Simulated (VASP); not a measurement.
Consider the following.

```yaml
crystal:
  lattice:
    - [0.00000, 3.31124, 3.31124]
    - [3.31124, 0.00000, 3.31124]
    - [3.31124, 3.31124, 0.00000]
  atoms:
    - { symbol: Sr, position: [0.00000, 0.00000, 0.00000] }
    - { symbol: Te, position: [0.50000, 0.50000, 0.50000] }
```

Computed with PBE GGA with D3 dispersion (Becke-Johnson damping), VASP's PBE PAW potentials (set 64) (plane waves; VASP). Numerical set-up: 530 eV cut-off, 6×6×6 Γ-centred mesh, Gaussian smearing of 0.050 eV, potentials Sr_sv Te.

Give the elastic stiffness tensor with the ions relaxed (GPa, in the frame of the cell).

```csv
,xx,yy,zz,yz,xz,xy
xx,89.8,9.1,9.1,0.0,0.0,0.0
yy,9.1,89.8,9.1,0.0,0.0,0.0
zz,9.1,9.1,89.8,0.0,0.0,0.0
yz,0.0,0.0,0.0,14.6,0.0,0.0
xz,0.0,0.0,0.0,0.0,14.6,0.0
xy,0.0,0.0,0.0,0.0,0.0,14.6
```

Estimate the Hill bulk modulus, Hill shear modulus, Young's modulus, Poisson's ratio.

```yaml
hill_bulk_modulus: 36.0 GPa
hill_shear_modulus: 22.3 GPa
Young's modulus: 55.4 GPa
Poisson's ratio: 0.244
```

The structure comes from a measured SrTe entry (Fm-3m) of the Crystallography Open Database, whose conditions weren't checked. It was relaxed first, which changed the volume by +7 %. This is no measure of the functional's error, since the entry's cell is clearly smaller than other measurements of rock-salt SrTe give.
